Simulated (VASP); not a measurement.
Calculation: PBE GGA, VASP's PBE PAW potentials (set 64) (plane waves; VASP).

Input for VASP

### POSCAR
```
TiS2
1.0
  1.7033036076  -2.9502087609   0.0000000000
  1.7033036076   2.9502087609   0.0000000000
  0.0000000000   0.0000000000   6.3453917792
Ti S
1 2
Cart
  1.7033036076  -2.9502087609   6.3453917792
  1.7033036076   0.9834048871   1.4277582654
  1.7033036076  -0.9834048871   4.9176335138
```

INCAR:
```
SYSTEM = TiS2
PREC = Accurate
ENCUT = 520
EDIFF = 1E-6
NELM = 100
ALGO = Normal
LREAL = .FALSE.
LASPH = .TRUE.
ISMEAR = 1
SIGMA = 0.1
GGA = PE
LMAXMIX = 4
LWAVE = .FALSE.
LCHARG = .FALSE.
IBRION = 2
ISIF = 3
NSW = 60
EDIFFG = -0.02
```

File KPOINTS:
```
Automatic mesh
0
Gamma
 9 9 5
0 0 0
```

POTCAR, in this order: Ti_sv S (PBE.64 set). Program: vasp_std.

What VASP printed:

### OUTCAR
```
 ion  position               nearest neighbor table
   1  0.000  0.000  0.000-   2 2.43   3 2.43   3 2.43   2 2.43   3 2.43   2 2.43
   2  0.333  0.667  0.225-   1 2.43   1 2.43   1 2.43
   3  0.667  0.333  0.775-   1 2.43   1 2.43   1 2.43
  LATTYP: Found a hexagonal cell.
 ALAT       =     3.4066075372
 C/A-ratio  =     1.8626717959
 Subroutine PRICEL returns:
 Original cell was already a primitive cell.
 Subroutine GETGRP returns: Found 12 space group operations
The static configuration has the point symmetry D_3d.
The dynamic configuration has the point symmetry D_3d.
 Subroutine INISYM returns: Found 12 space group operations
 Subroutine IBZKPT returns following result:
 Found     50 irreducible k-points:

 Following reciprocal coordinates:
            Coordinates               Weight
  0.000000  0.000000  0.000000      1.000000
  0.111111 -0.000000  0.000000      6.000000
  0.222222 -0.000000  0.000000      6.000000
  0.333333 -0.000000  0.000000      6.000000
  0.444444 -0.000000  0.000000      6.000000
  0.111111  0.111111  0.000000      6.000000
  0.222222  0.111111  0.000000     12.000000
...
```

### OSZICAR
```
       N       E                     dE             d eps       ncg     rms          rms(c)
DAV:   1     0.207135274251E+03    0.20714E+03   -0.11862E+04  1600   0.147E+03
DAV:   2    -0.205663327413E+01   -0.20919E+03   -0.20711E+03  1768   0.376E+02
DAV:   3    -0.232483831219E+02   -0.21192E+02   -0.20547E+02  2568   0.109E+02
DAV:   4    -0.238112369114E+02   -0.56285E+00   -0.56263E+00  2056   0.184E+01
DAV:   5    -0.238391620594E+02   -0.27925E-01   -0.27924E-01  2592   0.333E+00    0.147E+01
DAV:   6    -0.210384975401E+02    0.28007E+01   -0.41332E+01  2248   0.526E+01    0.116E+01
DAV:   7    -0.202628246257E+02    0.77567E+00   -0.21203E+01  2264   0.333E+01    0.585E+00
DAV:   8    -0.200577130497E+02    0.20511E+00   -0.47263E+00  2016   0.171E+01    0.322E+00
DAV:   9    -0.199609518189E+02    0.96761E-01   -0.65231E-01  2112   0.646E+00    0.733E-01
DAV:  10    -0.199603261353E+02    0.62568E-03   -0.39062E-02  2072   0.161E+00    0.393E-01
DAV:  11    -0.199654267357E+02   -0.51006E-02   -0.44723E-02  2352   0.149E+00    0.553E-01
DAV:  12    -0.199604037087E+02    0.50230E-02   -0.28672E-02  2328   0.122E+00    0.698E-02
DAV:  13    -0.199604585009E+02   -0.54792E-04   -0.28096E-04  1752   0.139E-01    0.406E-02
DAV:  14    -0.199604555164E+02    0.29845E-05   -0.95806E-05  2328   0.787E-02    0.144E-02
DAV:  15    -0.199604572481E+02   -0.17317E-05   -0.25438E-05  2232   0.310E-02    0.735E-03
DAV:  16    -0.199604573932E+02   -0.14508E-06   -0.55850E-06  1672   0.184E-02
   1 F= -.19960457E+02 E0= -.19960235E+02  d E =-.199605E+02
       N       E                     dE             d eps       ncg     rms          rms(c)
DAV:   1    -0.199613603065E+02   -0.90306E-03   -0.29215E-02  1672   0.204E+00    0.249E-01
DAV:   2    -0.199615150367E+02   -0.15473E-03   -0.16407E-02  2192   0.109E+00    0.214E-01
DAV:   3    -0.199606982772E+02    0.81676E-03   -0.70036E-03  2192   0.596E-01    0.766E-02
DAV:   4    -0.199606355192E+02    0.62758E-04   -0.28665E-04  2128   0.161E-01    0.229E-02
DAV:   5    -0.199606384002E+02   -0.28810E-05   -0.61282E-05  2464   0.490E-02    0.166E-02
DAV:   6    -0.199606430958E+02   -0.46955E-05   -0.57856E-06  2160   0.218E-02    0.660E-03
DAV:   7    -0.199606448951E+02   -0.17993E-05   -0.34173E-06  1672   0.105E-02    0.325E-03
DAV:   8    -0.199606451458E+02   -0.25075E-06   -0.42987E-07   928   0.564E-03
   2 F= -.19960645E+02 E0= -.19960429E+02  d E =-.187753E-03
       N       E                     dE             d eps       ncg     rms          rms(c)
DAV:   1    -0.199606650399E+02   -0.20145E-04   -0.49549E-04  1720   0.266E-01    0.325E-02
DAV:   2    -0.199606675876E+02   -0.25477E-05   -0.28239E-04  2168   0.142E-01    0.278E-02
DAV:   3    -0.199606539304E+02    0.13657E-04   -0.11871E-04  2184   0.778E-02    0.101E-02
DAV:   4    -0.199606527968E+02    0.11336E-05   -0.46298E-06  1624   0.205E-02    0.309E-03
DAV:   5    -0.199606525189E+02    0.27796E-06   -0.86922E-07  1000   0.710E-03
   3 F= -.19960653E+02 E0= -.19960436E+02  d E =-.195126E-03
       N       E                     dE             d eps       ncg     rms          rms(c)
DAV:   1    -0.199614871272E+02   -0.83433E-03   -0.26945E-02  1784   0.211E+00    0.245E-01
DAV:   2    -0.199610766752E+02    0.41045E-03   -0.62824E-03  1688   0.857E-01    0.121E-01
DAV:   3    -0.199608445657E+02    0.23211E-03   -0.33987E-03  2248   0.392E-01    0.872E-02
DAV:   4    -0.199607395077E+02    0.10506E-03   -0.70400E-04  2016   0.245E-01    0.279E-02
DAV:   5    -0.199607465342E+02   -0.70264E-05   -0.50207E-05  1992   0.526E-02    0.199E-02
DAV:   6    -0.199607495530E+02   -0.30189E-05   -0.12215E-05  2320   0.199E-02    0.121E-02
DAV:   7    -0.199607502789E+02   -0.72588E-06   -0.33181E-06  1520   0.128E-02
   4 F= -.19960750E+02 E0= -.19960544E+02  d E =-.977601E-04
```

OUTCAR:
```
------------------------ aborting loop because EDIFF is reached ----------------------------------------
  FORCE on cell =-STRESS in cart. coord.  units (eV):
  Direction    XX          YY          ZZ          XY          YZ          ZX
  --------------------------------------------------------------------------------------
  Total        0.0256345      0.0256345      0.0349802     -0.0000000      0.0000000      0.0000000
  in kB        0.6436016      0.6436018      0.8782438     -0.0000000      0.0000000      0.0000000
  external PRESSURE =       0.7218158 kB  Pullay stress =       0.0000000 kB
  volume of cell :       63.81
      direct lattice vectors                 reciprocal lattice vectors
     1.705281272 -2.953634177 -0.000000000     0.293206762 -0.169282982 -0.000000000
     1.705281272  2.953634177  0.000000000     0.293206762  0.169282982 -0.000000000
     0.000000000  0.000000000  6.334834403     0.000000000 -0.000000000  0.157857323
  FREE ENERGIE OF THE ION-ELECTRON SYSTEM (eV)
  ---------------------------------------------------
  free  energy   TOTEN  =       -19.9607502789 eV

  energy  without entropy=      -19.9601319566  energy(sigma->0) =      -19.96054417

 reached required accuracy - stopping structural energy minimisation
```
(Selected blocks of OUTCAR.)

File CONTCAR:
```
TiS2
   1.00000000000000
     1.7052812715404901   -2.9536341766204428   -0.0000000000000000
     1.7052812715404901    2.9536341766204428    0.0000000000000000
     0.0000000000000000    0.0000000000000000    6.3348344027441748
  Ti              S
     1     2
Direct
     1.0000000000000000    1.0000000000000000    1.0000000000000000
     0.3333330000000032    0.6666669999999968    0.2244563929606545
     0.6666669999999968    0.3333330000000032    0.7755436070393454
```

Without a dispersion term in the relaxation, distances and binding between the weakly bound layers, chains or molecules are unreliable, and so is what depends on them.

The compound is TiS2 in the 1T layered structure. This run relaxes it. Symmetry was kept, so distortions that lower it aren't found. The start is the result of an earlier pass.
